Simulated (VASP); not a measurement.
Calculation: PBE GGA, VASP's PBE PAW potentials (set 64) (plane waves; VASP 6.6.1).

The input files of a VASP run:

POSCAR:
```
Pd16O
1
    5.5764177446     0.0000000000     0.0000000000
    2.7882083655     4.8293196726     0.0000000000
    0.0000000000     0.0000000000    21.0208759327
Pd O
16 1
Direct
  0.0000000000   0.0000000000   0.3375500000
  0.5000000000   0.0000000000   0.3375500000
  0.0000000000   0.5000000000   0.3375500000
  0.5000000000   0.5000000000   0.3375500000
  0.1666670000   0.1666670000   0.4458500000
  0.6666670000   0.1666670000   0.4458500000
  0.1666670000   0.6666670000   0.4458500000
  0.6666670000   0.6666670000   0.4458500000
 -0.1666670000   0.3333330000   0.5541500000
  0.3333330000   0.3333330000   0.5541500000
 -0.1666670000   0.8333330000   0.5541500000
  0.3333330000   0.8333330000   0.5541500000
  0.0000000000   0.0000000000   0.6624500000
  0.5000000000   0.0000000000   0.6624500000
  0.0000000000   0.5000000000   0.6624500000
  0.5000000000   0.5000000000   0.6624500000
  0.1666670000   0.1666670000   0.7217620000
```

### KPOINTS
```
Automatic mesh
0
Gamma
6 6 1
0 0 0
```

### INCAR
```
SIGMA=0.1   ! width (eV)
EDIFF=1E-5   ! SCF stop (eV)
NSW=50
LDIPOL=T
ISMEAR=1   ! Methfessel-Paxton
IDIPOL=3
LREAL=F
GGA=PE   ! PBE
ISIF=2
LCHARG=F
NELM=100   ! most electronic steps
SYSTEM=Pd16O
NELMIN=4
LASPH=T
ENCUT=400   ! plane-wave cut-off (eV)
LMAXMIX=4
LWAVE=T
DIPOL=0.5 0.5 0.5
PREC=Normal
IBRION=2   ! conjugate gradients
EDIFFG=-0.03   ! ionic stop
ALGO=Normal
```

POTCAR, in this order: Pd O (PBE.64 set). Program: vasp_std.

Question: Estimate the energy per atom (σ→0), band gap (on the k-mesh).

Answer: 
| Property | Result |
|---|---|
| energy per atom (σ→0) | -5.021 eV/atom |
| band gap (on the k-mesh) | none (metal, semimetal or under 0.01 eV) |

File OSZICAR:
```
...
DAV:   3    -0.853564553475E+02   -0.44232E-03   -0.16797E-02  1477   0.580E-01    0.452E-01
DAV:   4    -0.853547585862E+02    0.16968E-02   -0.85489E-03  1509   0.391E-01    0.103E-01
DAV:   5    -0.853547524508E+02    0.61355E-05   -0.43895E-04  1458   0.118E-01    0.680E-02
DAV:   6    -0.853547432096E+02    0.92412E-05   -0.32403E-04  1479   0.118E-01    0.809E-02
DAV:   7    -0.853547420523E+02    0.11574E-05   -0.28448E-04  1490   0.932E-02    0.717E-02
DAV:   8    -0.853547066938E+02    0.35358E-04   -0.16478E-04  1452   0.738E-02    0.255E-02
DAV:   9    -0.853547035033E+02    0.31905E-05   -0.28977E-05   815   0.321E-02
   9 F= -.85354704E+02 E0= -.85353070E+02  d E =-.146497E-02
```

The cell is a thin slab with vacuum, built from Pd (fcc): (111) face, O adsorbed.
